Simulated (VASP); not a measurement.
Consider the following.

```
Na
1.0
   -2.13000     2.13000     2.13000
    2.13000    -2.13000     2.13000
    2.13000     2.13000    -2.13000
Na
1
Cartesian
  0.00000   0.00000   0.00000
```

The numbers are results of TPSS meta-GGA, VASP's PBE PAW potentials (set 64) (plane waves; VASP), not measurements. Settings: 520 eV cut-off, 11×11×11 Γ-centred mesh, first-order Methfessel-Paxton smearing of 0.10 eV, potentials Na_pv.

Energy and stress use the plane-wave basis of the starting cell.

Q: The ions, cell shape and volume are relaxed. Predict the relaxed structure.

A: 
```
Na
1.0
   -2.10883     2.10883     2.10883
    2.10883    -2.10883     2.10883
    2.10883     2.10883    -2.10883
Na
1
Cartesian
  0.00000   0.00000   0.00000
```
Space group Im-3m (229), at a tolerance of 0.03 Å.

Q: How do energy and volume change from the first to the last step?

A: The energy (σ→0) changes by -0.5 meV/atom and the volume by -3.0 %, in 5 ionic steps.

The compound is Na in the bcc structure. This run relaxes it. Symmetry was kept, so distortions that lower it aren't found.
